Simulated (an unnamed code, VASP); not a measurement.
# MoSeS in two plane-wave programs, part 2 of 2

One calculation is typed for both programs; each brings its own data sets. How far apart do they land? The cell is taken from a series of runs on this material, whose earlier steps may have relaxed, scaled, displaced or heated it; both programs get it as it stands.

VASP 6.6.1 and the unnamed code.

So far: Starting point; VASP: zone-centre phonons, PBEsol, pair 1.

## 3. The unnamed code: zone-centre phonons, PBEsol, pair 1

Level of this step: the unnamed code beside VASP: Kohn-Sham DFT, plane waves, PBEsol (unnamed code).

The unnamed code runs on its PAW soft_1 files.

The same cell, functional and mesh now go to the unnamed code, which takes its cutoff from its data sets.

Contents of input.yaml:

```yaml
crystal:
  lattice:
    - [3.2992014338, 0.0, 0.0]
    - [-1.6496007169, 2.8571922539, 0.0]
    - [0.0, 0.0, 30.4]
  atoms:
    - { symbol: Mo, position: [0.3333333333, 0.6666666667, 0.3297223196] }
    - { symbol: S, position: [0.6666666667, 0.3333333333, 0.3788241994] }
    - { symbol: Se, position: [0.6666666667, 0.3333333333, 0.2750061125] }
  periodic: [true, true, false]
kpoints:
  mp_grid: { grid: [12, 12, 1] }
hamiltonian:
  xc: pbesol
  pseudopotentials: { kind: paw, paw: { folder: soft_1 }, xc_functional: pbe }
scf:
  occupations: { method: fixed }
output:
  eigenvalues: true
phonons:
  method: dfpt
```

Launch:

```sh
dft run input.yaml --threads 4 --pin off --max-ram 16384MiB --backend cpu --events-out ev --progress --plain --runs-dir out
```

Numbers of over 12 decimals in the logs are rounded to 6 here.

Log:

```text
Engine: dft, aarch64-unknown-linux-gnu
Pseudopotentials: kind: paw
Pseudopotential: Mo, paw, valence charge 14, recommended cutoff 420 eV (normal), soft_1/Mo.paw
Pseudopotential: S, paw, valence charge 6, recommended cutoff 420 eV (normal), soft_1/S.paw
Pseudopotential: Se, paw, valence charge 16, recommended cutoff 420 eV (normal), soft_1/Se.paw
Functional definition: PBEsol
  exchange = pbesol_x
  correlation = pbesol_c
Crystal: 3 atoms, lattice volume = 286.564 Å³
Basis set: ecut = 420 eV, 5705 PW (Γ), exchange–correlation on 48×48×432 points (8 copies of the dense FFT grid, shifted against one another)
Bands: 22, of which v1, the nominal top of the filled ones, is band 18 counted from 1 (17 counted from 0)
Symmetry: 6 space group operations
k-points: 43 of 144 (irreducible under 2 space group operations, time reversal used)
Non-local potential: Mo, projectors of the file, l = 0: 3, l = 1: 2, l = 2: 2, l = 3: 1
Non-local potential: S, projectors of the file, l = 0: 2, l = 1: 2, l = 2: 1
Non-local potential: Se, projectors of the file, l = 0: 2, l = 1: 2, l = 2: 3, l = 3: 1
PAW form: soft (Blöchl's): semilocal exchange-correlation on the pseudo side does not see the compensation charge
PAW frozen core: Mo, regenerated for the run's functional, and the local potential with it (the file was generated under x = pbe(κ = 0.804, μ = 0.219515), c = pbe(β = 0.066725))
PAW frozen core: S, regenerated for the run's functional, and the local potential with it (the file was generated under x = pbe(κ = 0.804, μ = 0.219515), c = pbe(β = 0.066725))
PAW frozen core: Se, regenerated for the run's functional, and the local potential with it (the file was generated under x = pbe(κ = 0.804, μ = 0.219515), c = pbe(β = 0.066725))
PAW one-centre angular grid: Mo, 590 points (default); XC on 64 Gauss nodes
PAW one-centre angular grid: S, 110 points (default); XC on 64 Gauss nodes
PAW one-centre angular grid: Se, 590 points (default); XC on 64 Gauss nodes
Initial density: superposition of atomic densities (neutral atoms: chi_scale 0, normalization atom)
Initial wavefunctions: pseudopotential atomic-orbital guess
Functional: x = pbesol(κ = 0.804, μ = 0.123457), c = pbesol(β = 0.046)
SCF iter   1: F=—  HF=-11210.372365 eV  |F-HF|=—  |Δ(HF+E_count)|=         —  Δρ=3.63e-2  dr2=5.93e0  ethr=3.10e-3  ⟨swp⟩=7.7  Hψ=5604  notcnv=0  defer=72
preconditioner: auto → Resta (q_TF=auto, 1.931 Å⁻¹)  ε∞=2.2  [insulator: Δε(μ)=1.347 eV  Ē_g=8.567 eV  n_scr=18 (ndim 8)  ℏωp=9.3 eV  f_vac=0.765  ε∞_Penn≈2.2  vacuum switching on, ρ_ref=5.3e-3 e/Å³]
SCF iter   2: F=—  HF=-11209.945300 eV  |F-HF|=—  |Δ(HF+E_count)|=   4.27e-1  Δρ=2.89e-2  dr2=7.09e0  ethr=3.10e-3  ⟨swp⟩=5.0  Hψ=3073  notcnv=0  defer=75
SCF iter   3: F=—  HF=-11209.078881 eV  |F-HF|=—  |Δ(HF+E_count)|=   8.66e-1  Δρ=1.05e-2  dr2=3.10e-1  ethr=3.10e-3  ⟨swp⟩=4.7  Hψ=2538  notcnv=0  defer=78
SCF iter   4: F=—  HF=-11209.018267 eV  |F-HF|=—  |Δ(HF+E_count)|=   6.06e-2  Δρ=2.95e-3  dr2=9.97e-2  ethr=8.60e-4  ⟨swp⟩=3.4  Hψ=1962  notcnv=0  defer=83
SCF iter   5: F=—  HF=-11209.014742 eV  |F-HF|=—  |Δ(HF+E_count)|=   3.52e-3  Δρ=1.82e-3  dr2=5.12e-2  ethr=2.77e-4  ⟨swp⟩=4.0  Hψ=1552  notcnv=0  defer=86
SCF iter   6: F=—  HF=-11209.010402 eV  |F-HF|=—  |Δ(HF+E_count)|=   4.34e-3  Δρ=7.40e-4  dr2=7.28e-3  ethr=1.42e-4  ⟨swp⟩=2.1  Hψ=1206  notcnv=0  defer=86
SCF iter   7: F=—  HF=-11209.010275 eV  |F-HF|=—  |Δ(HF+E_count)|=   1.26e-4  Δρ=1.72e-4  dr2=1.01e-4  ethr=2.02e-5  ⟨swp⟩=3.6  Hψ=1789  notcnv=0  defer=86
SCF iter   8: F=—  HF=-11209.010310 eV  |F-HF|=—  |Δ(HF+E_count)|=   3.51e-5  Δρ=5.44e-5  dr2=2.15e-5  ethr=2.79e-7  ⟨swp⟩=3.3  Hψ=2147  notcnv=0  defer=86
SCF iter   9: F=—  HF=-11209.010312 eV  |F-HF|=—  |Δ(HF+E_count)|=   1.76e-6  Δρ=2.47e-5  dr2=5.97e-6  ethr=5.98e-8  ⟨swp⟩=2.6  Hψ=1455  notcnv=0  defer=85
SCF iter  10: F=—  HF=-11209.010313 eV  |F-HF|=—  |Δ(HF+E_count)|=   1.04e-6  Δρ=6.95e-6  dr2=3.33e-7  ethr=1.66e-8  ⟨swp⟩=2.8  Hψ=1653  notcnv=0  defer=83
SCF iter  11: F=—  HF=-11209.010306 eV  |F-HF|=—  |Δ(HF+E_count)|=   7.05e-6  Δρ=1.42e-6  dr2=7.65e-9  ethr=9.25e-10  ⟨swp⟩=3.7  Hψ=2127  notcnv=0  defer=83
SCF iter  12: F=—  HF=-11209.010306 eV  |F-HF|=—  |Δ(HF+E_count)|=   3.34e-9  Δρ=7.20e-7  dr2=2.85e-9  ethr=2.12e-11  ⟨swp⟩=4.1  Hψ=2245  notcnv=0  defer=81
SCF iter  13: F=—  HF=-11209.010306 eV  |F-HF|=—  |Δ(HF+E_count)|=   1.23e-9  Δρ=1.90e-7  dr2=3.01e-10  ethr=7.93e-12  ⟨swp⟩=2.4  Hψ=1216  notcnv=0  defer=80
SCF iter  14: F=-11209.010306 eV  HF=-11209.010306 eV  |F-HF|=2.36e-10  |Δ(HF+E_count)|=  5.98e-10  Δρ=4.83e-8  dr2=1.18e-11  ethr=1.00e-12  ⟨swp⟩=18.9  Hψ=9287  notcnv=0
SCF 1 converged in 14 iterations: F = -11209.010306 eV  dr2 = 1.18e-11
  Residual-converged pass: ⟨swp⟩=1.1  Hψ=1123  notcnv=0  max |occ|·‖R‖ = 7.1e-9 eV (tolerance 1.0e-8 eV)  dr2=1.18e-11  dr2_onsite=5.09e-13  max |Δocc| = 0.0e0
  greatest PAW one-centre occupation: 1.000 electrons in one spin orbital (limit 2), on the Se atom at site 2 (counted from 0), in its partial waves of l = 2
DFPT response loops at Γ: preconditioner auto → none (the input reference at scf.mixing.eps_inf says where Resta's filter doesn't serve); β = 0.50; Broyden in place of MSR1
SCF converged after 14 iterations
Free energy (F): -11209.010306 eV
Harris-Foulkes:  -11209.010306 eV  (|F-HF|=2.36e-10)
Internal energy: -11209.010306 eV  (E = F + TS)
E sigma→0 (E₀):  -11209.010306 eV
Fermi energy:    -5.549598 eV
--- Per-component energies (eV) ---
  E_band       = -1100.869614
  E_kinetic    = 637.073710
  E_local      = -80154.971737  (includes V_loc(G=0)·N_el)
  E_nonlocal   = -167.934137
  E_hartree    = 39667.883473
  E_xc         = -347.235050
  E_vxc        = -391.362187  (∫ρ·V_xc dr)
  E_paw        = -5832.683390  (= ΣΔE_a)
  E_vpaw       = -359.441475  (= ΣTr[D̂ρ^β])
  E_aug_tail   = -0.000333  (compensation charges beyond the density's cutoff)
  E_ewald      = 34987.577458
  E_core_change = 1.279701  (= ΣΔE_core)
  E_smearing   = -0.000000  (= −TS)
  E_closure    = 0.000000  (closes the sum)
  Σ components = -11209.010306   (vs F -11209.010306, Δ=0.00e0)
--- Band table (eV; the first three rows and the last of 43) ---
  k-point 0: bands = [... 14 lower, -7.4101, -7.1449, -7.1449, -5.5496, -3.0420, -3.0420, -2.6683, -2.6683]
  k-point 1: bands = [... 14 lower, -7.8031, -7.2749, -6.8808, -5.6117, -3.2294, -2.9922, -2.9081, -2.7713]
  k-point 2: bands = [... 14 lower, -8.1805, -7.5132, -6.8023, -5.8730, -3.6015, -3.2302, -3.1333, -2.4828]
  k-point 42: bands = [... 14 lower, -8.8180, -8.5935, -7.2492, -6.2644, -3.8618, -3.3181, -2.7556, -1.4824]
--- Phonons (Γ-DFPT): 6 representative perturbations + reference, on 43 of 144 k-points (Σ response iterations 33) ---
  k mesh reduced under 2 symmetry operations, with k and −k counted as one. Each operation leaves every solved perturbation unchanged. A smaller set is not used because it would not reduce the number of displacements times k-points to solve
  ASR residual: 8.765e-5 → 0.000e0 eV/Å²; symmetrization residual: 1.428e-5 eV/Å²
  ASR residual per site (eV/Å²): 8.76e-5 3.74e-5 2.24e-5
  Γ frequencies (cm⁻¹): 0.00 0.00 0.00 201.99 201.99 288.49 340.73 340.73 428.81
  non-analytic LO–TO correction: not included (Born effective charges unavailable; polar crystals: no LO–TO splitting at Γ)
```

Wall time 73 s (4 threads of Arm Neoverse V1, shared host); peak memory 1.3 GiB.

The column dr2 measures how far the density is from self-consistency, as an energy; F and HF (Harris–Foulkes) agree once it is small.

## 4. Differences

Known differences besides the potentials themselves: fixed occupations in the unnamed code, narrow Gaussian smearing in VASP; the unnamed code cuts the interaction across the vacuum, VASP repeats the sheet without a dipole correction; the data sets hold 36 valence electrons in the unnamed code (on its PAW soft_1 files) and 26 in VASP; the cutoff is 420 eV in the unnamed code and 500 eV in VASP; the unnamed code makes its cores anew for this functional, VASP keeps those of its PBE data sets. Total energies have different zeros and are not compared.

Both answers:

```
                  quantity  unnamed  VASP  difference
optical mode 1 to 2 (cm⁻¹)   202.0  202.2     -0.10 %
     optical mode 3 (cm⁻¹)   288.5  289.6     -0.38 %
optical mode 4 to 5 (cm⁻¹)   340.7  340.6     +0.03 %
     optical mode 6 (cm⁻¹)   428.8  428.9     -0.03 %
```

Modes are paired by rising frequency, not by their patterns, so a pair may set unlike modes beside each other; they are those without the splitting of longitudinal modes. Where the cell holds vacuum, a pressure given here is an average over it and none of the material.

## 5. The unnamed code: zone-centre phonons, PBEsol, pair 2

Second derivatives magnify differences that forces hide, and they need a tight electronic threshold.

The cell is taken from a series of runs on this material, whose earlier steps may have relaxed, scaled, displaced or heated it; both programs get it as it stands.

input.yaml, the sections that differ from step 3:

```yaml
crystal:
  lattice:
    - [3.3312325157, 0.0, 0.0]
    - [-1.6656162578, 2.8849319845, 0.0]
    - [0.0, 0.0, 30.4]
  atoms:
    - { symbol: Mo, position: [0.3333333333, 0.6666666667, 0.3297166514] }
    - { symbol: S, position: [0.6666666667, 0.3333333333, 0.3784899984] }
    - { symbol: Se, position: [0.6666666667, 0.3333333333, 0.2753459816] }
  periodic: [true, true, false]
# kpoints, hamiltonian, scf, output, phonons: as in step 3
```

Log:

```text
[...]
Crystal: 3 atoms, lattice volume = 292.156 Å³
Basis set: ecut = 420 eV, 5777 PW (Γ), exchange–correlation on 48×48×432 points (8 copies of the dense FFT grid, shifted against one another)
Bands: 22, of which v1, the nominal top of the filled ones, is band 18 counted from 1 (17 counted from 0)
Symmetry: 6 space group operations
k-points: 43 of 144 (irreducible under 2 space group operations, time reversal used)
[...]
k-point 2: bands = [... 14 lower, -8.2603, -7.5976, -6.7882, -5.8495, -3.6486, -3.2926, -3.2109, -2.5900]
  k-point 42: bands = [... 14 lower, -8.7841, -8.5957, -7.2238, -6.3114, -3.9716, -3.4133, -2.8009, -1.5884]
[...]
ASR residual: 2.065e-4 → 0.000e0 eV/Å²; symmetrization residual: 1.133e-5 eV/Å²
  ASR residual per site (eV/Å²): 2.07e-4 5.71e-5 7.60e-5
  Γ frequencies (cm⁻¹): 0.00 0.00 0.00 199.78 199.78 287.42 335.18 335.18 423.93
[...]
[key lines of the parts left out:]
SCF converged after 13 iterations
Free energy (F): -11208.954718 eV
Fermi energy:    -5.494850 eV
```

Run time: 73 s. Hardware: 4 threads of Arm Neoverse V1, shared host; peak memory 1.3 GiB.

## 6. VASP: zone-centre phonons, PBEsol, pair 2

The same cell, functional and mesh now go to VASP, with its own data sets.

Contents of INCAR:

```
SYSTEM = MoSeS
PREC = Accurate
ENCUT = 500
EDIFF = 1E-08
NELM = 120
ISMEAR = 0
SIGMA = 0.01
LREAL = .FALSE.
ALGO = Normal
GGA = PS
NBANDS = 19
LASPH = .TRUE.
LORBIT = 11
LWAVE = .FALSE.
LCHARG = .FALSE.
ISIF = 2
IBRION = 8
GGA_COMPAT = .FALSE.
EFERMI = MIDGAP
NELMDL = -8
KPAR = 2
```

Contents of POSCAR:

```
MoSeS
1.0
    3.3312325157      0.0000000000      0.0000000000
   -1.6656162578      2.8849319845      0.0000000000
    0.0000000000      0.0000000000     30.4000000000
Mo S Se
1 1 1
Direct
    0.3333333333      0.6666666667      0.3297166514
    0.6666666666      0.3333333334      0.3784899984
    0.6666666666      0.3333333334      0.2753459816
```

Contents of KPOINTS:

```
Automatic mesh
0
Gamma
12 12 1
0 0 0
```

The projector-augmented-wave data sets are Mo_sv, S and Se (PBE family, release 64).

Launch:

```sh
mpirun -np 2 vasp_std
```

Log:

```text
[banner, memory and clock lines left out]
running    2 mpi-ranks, on    1 nodes
[...]
[... a notice as in an earlier step ...]

 LDA part: xc-table for (Slater+PW92), standard interpolation
 POSCAR, INCAR and KPOINTS ok, starting setup
[...]
entering main loop
       N       E                     dE             d eps       ncg     rms          rms(c)
DAV:   1     0.141446839173E+03    0.14145E+03   -0.12278E+04  1026   0.974E+02
DAV:   2    -0.107922294512E+02   -0.15224E+03   -0.14858E+03  1037   0.204E+02
DAV:   3    -0.236219141160E+02   -0.12830E+02   -0.12778E+02   976   0.545E+01
DAV:   4    -0.237727786603E+02   -0.15086E+00   -0.15040E+00   952   0.660E+00
[...]
DAV:  29    -0.223556575810E+02   -0.47667E-07    0.79133E-10   538   0.425E-05    0.248E-05
DAV:  30    -0.223556575977E+02   -0.16691E-07    0.87537E-10   477   0.293E-05    0.117E-05
DAV:  31    -0.223556575999E+02   -0.22119E-08    0.92271E-10   499   0.151E-05
   1 F= -.22355658E+02 E0= -.22355658E+02  d E =0.000000E+00
[...]
RMM:  10    -0.703560601727E-01   -0.29396E-07    0.55563E-09  5256   0.500E-05    0.495E-06
RMM:  11    -0.703560724790E-01   -0.12306E-07    0.62101E-09  5476   0.142E-05    0.253E-06
RMM:  12    -0.703560795499E-01   -0.70709E-08   -0.15119E-09  5006   0.868E-06    0.619E-07
 first order change of Fermi-energy   0.16158E-03
 force on displaced ion       3 direction 1 :  -8.117  -0.000  -0.000
 Linear response progress:
  Degree of freedom:   6/  6
       N       E                     dE             d eps       ncg     rms          rms(c)
RMM:   1    -0.135402252180E+00   -0.13540E+00   -0.43107E-03  1799   0.135E+00
RMM:   2    -0.126897900084E+00    0.85044E-02   -0.75027E-03  1197   0.390E-01    0.227E-01
RMM:   3    -0.126811617155E+00    0.86283E-04   -0.10374E-03  1180   0.133E-01    0.185E-01
RMM:   4    -0.126854194038E+00   -0.42577E-04   -0.25528E-04  1133   0.912E-02    0.504E-02
[...]
RMM:  17    -0.126866358335E+00   -0.24489E-07   -0.62753E-08  1293   0.262E-05    0.335E-06
RMM:  18    -0.126866372174E+00   -0.13839E-07   -0.22052E-08  1297   0.222E-05    0.189E-06
RMM:  19    -0.126866374199E+00   -0.20248E-08   -0.13564E-08  1262   0.149E-05    0.112E-06
 first order change of Fermi-energy  -0.83864E+00
 force on displaced ion       3 direction 3 :  -0.000   0.000 -15.306
 Linear response finished
```

OUTCAR, selected parts (step 6):

```text
  Total       -3.2100307     -3.2100307      0.0638620     -0.0000000      0.0000000      0.0000000
  in kB      -17.6037687    -17.6037687      0.3502187     -0.0000000      0.0000000      0.0000000
  external PRESSURE =     -11.6191062 kB  Pullay stress =       0.0000000 kB

 POSITION                                       TOTAL-FORCE (eV/Angst)
 -----------------------------------------------------------------------------------
     -0.00000      1.92329     10.02339         0.000000     -0.000000      0.038842
      1.66562      0.96164     11.50610        -0.000000      0.000000      0.004989
      1.66562      0.96164      8.37052         0.000000     -0.000000     -0.043830
 -----------------------------------------------------------------------------------
    total drift:                                0.000001     -0.000000     -0.000179

[... 1 part as in an earlier step ...]

[... 1 further part left out ...]
```

## 7. Side by side

What differs besides the data sets and the points named for the pairs above, as far as they apply: the data sets hold 36 valence electrons in the unnamed code (on its PAW soft_1 files) and 26 in VASP. Total energies have different zeros and are not compared.

Compared:

```
                  quantity  unnamed  VASP  difference
optical mode 1 to 2 (cm⁻¹)   199.8  200.1     -0.14 %
     optical mode 3 (cm⁻¹)   287.4  288.5     -0.39 %
optical mode 4 to 5 (cm⁻¹)   335.2  335.0     +0.06 %
     optical mode 6 (cm⁻¹)   423.9  424.1     -0.05 %
```

Modes are paired by rising frequency, not by their patterns, so a pair may set unlike modes beside each other; they are those without the splitting of longitudinal modes. Where the cell holds vacuum, a pressure given here is an average over it and none of the material.

## 8. Outcome

| Quantity | Value |
| --- | --- |
| r.m.s. difference of the optical zone-centre modes, each program's sorted by frequency (zone-centre phonons, PBEsol, pair 1) | 0.47 cm⁻¹ |
| r.m.s. difference of the optical zone-centre modes, each program's sorted by frequency (zone-centre phonons, PBEsol, pair 2) | 0.50 cm⁻¹ |

**Reading.** The r.m.s. difference of the optical zone-centre modes, each program's sorted by frequency is 0.47 cm⁻¹ (zone-centre phonons, PBEsol, pair 1). The data sets hold unlike numbers of valence electrons (36 in the unnamed code and 26 in VASP), so part of the differences may come from the potentials. Such differences can come from data sets, numerical settings and the points named under the comparisons, not from the functional's error against experiment.

[Lines on the potential files, build, host, timing and source positions are cut from VASP's logs without a mark.]

[Logs are printed without paths, hosts, clocks, repeated set-up lines and the standing remarks that a program may print on its own settings, such as how far it seeks lower states.]

[Hosts, paths, dates, database ids (printed as entryN), source tags and the programs' standing remarks are cut or masked in the printed files.]

[VASP runs that did not converge can be left out without a line of their own.]
